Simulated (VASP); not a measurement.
# YSi2Au2 (P1) in VASP: single point with RPBE

Aim: the single point of YSi2Au2 with RPBE.

Everything below comes from runs of VASP 6.6.1. Logs are shortened: lines on timing, memory, paths and dates and some standing lists are left out, and cuts for length are marked.

### 1 The cell of the first run

The typed cell holds 5 atoms: a = 4.241 Å, b = 4.225 Å, c = 5.893 Å, α = 70.29°, β = 67.81°, γ = 92.53°.

### 2 Single point, RPBE

The input, INCAR:

```
ALGO     = Normal         # electronic algorithm
EDIFF    = 1E-6           # SCF threshold, eV
ENCUT    = 500            # plane-wave cutoff, eV
GGA      = RP             # functional
GGA_COMPAT= F            
ISIF     = 2              # what is computed and relaxed
ISMEAR   = -1             # smearing method
LASPH    = T              # aspherical terms in the spheres
LCHARG   = F              # write CHGCAR
LREAL    = F              # projectors in reciprocal space
LWAVE    = F              # write WAVECAR
NBANDS   = 28             # bands
NELM     = 120            # most SCF steps
PREC     = Accurate       # precision mode
SIGMA    = 0.0131         # smearing width, eV
```

The input, KPOINTS:

```
Automatic mesh
0
Gamma
  5 5 4
  0.5 0 0
```

The input, POSCAR:

```
YSi2Au2
1.0
   -0.0934290000      4.2387860000     -0.0837910000
    4.2241920000     -0.0934290000      0.0125280000
    2.0506060000      2.1714960000     -5.0799670000
Y Si Au
1 2 2
Direct
    0.9828660000      0.9891030000      0.0207330000
    0.3431240000      0.3527030000      0.2810790000
    0.7130370000      0.6398190000      0.7348430000
    0.7135010000      0.1694180000      0.5116390000
    0.2541070000      0.7250800000      0.5434460000
```

Potentials or basis: VASP PAW PBE potentials, release 64 (Y_sv, Si, Au).

Run with:

```console
> cat potpaw_PBE.64/Y_sv/POTCAR potpaw_PBE.64/Si/POTCAR potpaw_PBE.64/Au/POTCAR > POTCAR
> mpirun -np 1 vasp_std > vasp.out
```

OUTCAR:

```text
EDIFF = 1E-6
   ENCUT = 500
   GGA = RP
   ISIF = 2
   ISMEAR = -1
   LASPH = T
   LREAL = F
   NELM = 120
   PREC = Accurate

 ion  position               nearest neighbor table
   1  0.983  0.989  0.021-   3 3.05   4 3.05   2 3.19   5 3.20   5 3.20   3 3.21   2 3.22   4 3.23
                             5 3.24   2 3.30   2 3.36   4 3.47   4 3.47   3 3.49   5 3.54   3 3.57
   2  0.343  0.353  0.281-   4 2.43   4 2.44   5 2.50   5 2.50   3 2.77   1 3.19   1 3.22   1 3.30
                             1 3.36   1 3.73
   3  0.713  0.640  0.735-   5 2.09   4 2.18   5 2.58   4 2.73   2 2.77   1 3.05   1 3.21   1 3.49
                             1 3.57   1 3.64
   4  0.714  0.169  0.512-   3 2.18   2 2.43   2 2.44   5 2.55   3 2.73   5 3.05   1 3.05   5 3.13
                             1 3.23   5 3.31   1 3.47   1 3.47
   5  0.254  0.725  0.543-   3 2.09   2 2.50   2 2.50   4 2.55   3 2.58   4 3.05   4 3.13   1 3.20
                             1 3.20   1 3.24   4 3.31   1 3.54

  LATTYP: Found a triclinic cell.
 ALAT       =     8.2760867334
 B/A-ratio  =     0.5105364160
 C/A-ratio  =     1.2192537639
 COS(alpha) =     0.0063253649
 COS(beta)  =     0.6043774069
 COS(gamma) =     0.7583400094

  Lattice vectors:

 A1 = (  -6.3043490000,  -1.8804320000,  -5.0212320000)
 A2 = (  -4.2241920000,   0.0934290000,  -0.0125280000)
 A3 = (  -0.0295510000,   0.1976350000, -10.0886710000)

Analysis of symmetry for initial positions (statically):
=====================================================================
 Subroutine PRICEL returns:
 Original cell was already a primitive cell.

 Routine SETGRP: Setting up the symmetry group for a
 triclinic supercell.

 Subroutine GETGRP returns: Found  1 space group operations
 (whereof  1 operations were pure point group operations)
 out of a pool of  2 trial point group operations.

The static configuration has the point symmetry C_1 .

Analysis of symmetry for dynamics (positions and initial velocities):
=====================================================================
 Subroutine PRICEL returns:
 Original cell was already a primitive cell.

 Routine SETGRP: Setting up the symmetry group for a
 triclinic supercell.

 Subroutine GETGRP returns: Found  1 space group operations
 (whereof  1 operations were pure point group operations)
 out of a pool of  2 trial point group operations.

[... 104 lines left out ...]
   ENCUT  =  500.0 eV  36.75 Ry    6.06 a.u.   7.73  7.70 10.74*2*pi/ulx,y,z
   NELM   =    120;   NELMIN=  2; NELMDL= -5     # of ELM steps
   EDIFF  = 0.1E-05   stopping-criterion for ELM
   LREAL  =      F    real-space projection
   EDIFFG = 0.1E-04   stopping-criterion for IOM
   NSW    =      0    number of steps for IOM
   IBRION =     -1    ionic relax: 0-MD 1-quasi-New 2-CG
   NFREE  =      0    steps in history (QN), initial steepest desc. (CG)
   ISIF   =      2    stress and relaxation
   ISYM   =      2    0-nonsym 1-usesym 2-fastsym
   POTIM  = 0.5000    time-step for ionic-motion
   TEBEG  =    0.0;   TEEND  =   0.0 temperature during run
   PSTRESS=    0.0 pullay stress
   NELECT =      41.0000    total number of electrons
   NUPDOWN=      -1.0000    fix difference up-down
   EMIN   =  10.00;   EMAX   =-10.00  energy-range for DOS
   EFERMI =   0.00;   METHOD = LEGACY
   ISMEAR =    -1;   SIGMA  =   0.01  broadening in eV -4-tet -1-fermi 0-gaus
   EFERMI_NEDOS =   21; number of points for ismear=-14 and -15
   IALGO  =     38    algorithm
   IMIX   =      4    mixing-type and parameters
     AMIX     =   0.40;   BMIX     =  1.00
     AMIX_MAG =   1.60;   BMIX_MAG =  1.00
  volume/ion in A,a.u.               =      18.05       121.80
  Fermi-wavevector in a.u.,A,eV,Ry     =   1.258541  2.378297 21.550610  1.583925
  Thomas-Fermi vector in A             =   2.392145
   LORBIT       =      0    0 simple, 1 ext, 2 COOP (PROOUT), +10 PAW based schemes
   GGA     = RP    functional components
   LHFCALC =     F    Hartree Fock is set to
   AEXX    =    0.0000 exact exchange contribution
   IVDW    =     0    specifies the selected vdW correction
   LEPSILON=     F    determine dielectric tensor
   LRPA    =     F    only Hartree local field effects (RPA)
 non-spin polarized calculation
  energy-cutoff  :      500.00
  volume of cell :       90.24
 maximum number of plane-waves:      2311
   NGX = 15   NGY = 15   NGZ = 21

 number of electron      41.0000001 magnetization

 Free energy of the ion-electron system (eV)
  ---------------------------------------------------
  ext. energy  EPLUGINS =         0.00000000
  ---------------------------------------------------
  free energy    TOTEN  =       -21.80906113 eV

  energy without entropy =      -21.80750191  energy(sigma->0) =      -21.80828152

 E-fermi :   8.8352     XC(G=0): -11.2813

 val. band max:        8.8206179878   @ k =   0.1000   0.2000  -0.0000
 cond. band min:       8.8357611412   @ k =   0.1000   0.2000   0.5000
 fundamental gap:      0.0151431535
 Fermi energy:         8.8352147353

 k-point     1 :       0.1000   -0.0000    0.0000
  band No.  band energies     occupation
      1     -34.4205      2.00000
      2     -14.4753      2.00000
      3     -14.3930      2.00000
      4     -14.3485      2.00000
      5      -3.5783      2.00000
      6      -1.2480      2.00000
[... 733 lines left out ...]
     27      12.9494      0.00000
     28      13.1143      0.00000

 [... further k-points ...]

------------------------ aborting loop because EDIFF is reached ----------------------------------------

  FORCE on cell =-STRESS in cart. coord.  units (eV):
  Direction    XX          YY          ZZ          XY          YZ          ZX
  --------------------------------------------------------------------------------------
  -------------------------------------------------------------------------------------
  Total       12.7793812     19.5869249      5.5222996      1.1591702      3.7817149      3.4059463
  in kB      226.8893078    347.7526629     98.0447103     20.5802860     67.1418007     60.4702827
  external PRESSURE =     224.2288937 kB  Pullay stress =       0.0000000 kB

 VOLUME and BASIS-vectors are now :
 -----------------------------------------------------------------------------
  energy-cutoff  :      500.00
  volume of cell :       90.24
      direct lattice vectors                 reciprocal lattice vectors
    -0.093429000  4.238786000 -0.083791000     0.004957937  0.238077186  0.103770444
     4.224192000 -0.093429000  0.012528000     0.236597770  0.007163428  0.098568389
     2.050606000  2.171496000 -5.079967000     0.000501709 -0.003909274 -0.198320218

 POSITION                                       TOTAL-FORCE (eV/Angst)
 -----------------------------------------------------------------------------------
      4.12885      4.11877     -0.17529        -0.089596      0.274834      0.043143
      2.03421      2.03184     -1.45220         0.581987      0.033176      2.941284
      4.14297      4.55834     -3.78471        -3.119908     -4.225881     -5.942193
      1.69816      4.11957     -2.65677         4.949537      0.641962      1.059871
      4.15353      2.18945     -2.77290        -2.322020      3.275908      1.897896
 -----------------------------------------------------------------------------------
    total drift:                                0.000403     -0.000183      0.000047

  FREE ENERGIE OF THE ION-ELECTRON SYSTEM (eV)
  ---------------------------------------------------
  free  energy   TOTEN  =       -21.8090611321 eV

  energy  without entropy=      -21.8075019118  energy(sigma->0) =      -21.80828152
```

stdout:

```text
POSCAR found type information on POSCAR Y SiAu
 POSCAR found :  3 types and       5 ions
 scaLAPACK will be used
 -----------------------------------------------------------------------------
|                                                                             |
|                                                                             |
|     You enforced a specific xc type in the INCAR file but a different       |
|     I HOPE YOU KNOW WHAT YOU ARE DOING!                                     |
|                                                                             |
 -----------------------------------------------------------------------------

 LDA part: xc-table for (Slater+PW92), standard interpolation
 POSCAR, INCAR and KPOINTS ok, starting setup
 FFT: planning ... GRIDC
 FFT: planning ... GRID_SOFT
 FFT: planning ... GRID
 WAVECAR not read
 entering main loop
```

It took 3.1 min on 1 thread of Intel Xeon 8259CL, shared host; peak memory 0.31 GiB.

Results:

| Quantity | Value |
| --- | --- |
| Free energy | -21.8091 eV |
| Pressure | 22.4 GPa |
| Largest force | 7.931 eV/Å |
| Band gap on the k mesh | zero (an odd number of electrons rules out a gap without spin polarisation) |

Forces on the atoms (eV/Å):
```
Y   -0.090  0.275  0.043
Si   0.582  0.033  2.941
Si  -3.120 -4.226 -5.942
Au   4.950  0.642  1.060
Au  -2.322  3.276  1.898
```

Levels at points of the mesh, in eV from the Fermi level:
```csv
k point,band 17,band 18,band 19,band 20,band 21,band 22,band 23,band 24,band 25,band 26
"(0.50, 0.00, 0.00)",-4.10,-3.30,-1.03,0.46,0.96,1.44,1.51,2.01,2.45,2.96
"(0.50, 0.00, 0.50)",-4.22,-2.97,-1.04,0.05,0.69,0.79,1.44,1.69,3.02,3.07
```

Caveat: the stress differs along the axes, from 10 to 35 GPa; the PAW data sets were made with another functional, which shifts forces and pressure a little; spin-orbit coupling is left out, which moves the levels of the heavy elements.
